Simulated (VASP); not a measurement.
Level of theory: r2SCAN meta-GGA, VASP's PBE PAW potentials (set 64) (plane waves; VASP). For the first row: Numerical set-up: 400 eV cut-off, 10×10×6 Γ-centred mesh, tetrahedra with Blöchl corrections, potentials Be Te.

| system | energy (eV/atom) |
|---|---|
| BeTe (relaxed from the NiAs structure, space group P6_3/mmc) | -14.7722 |
| Be (hcp) | -4.3386 |
| Te (trig) | -25.4140 |

The references are the elements' solids at the same level; no temperature or zero-point terms are added.   Spin-orbit coupling is left out. The NiAs structure is not BeTe's stable form at ambient pressure, which is zinc blende.

What is the formation energy per atom of BeTe in this NiAs-type structure?

The references average (2×(-4.3386) + 2×(-25.4140))/4 = -14.8763 eV, so the formation energy is -14.7722 − (-14.8763) = 0.104 eV/atom. The positive sign holds for this NiAs-type structure and doesn't show that zinc-blende BeTe is unstable.
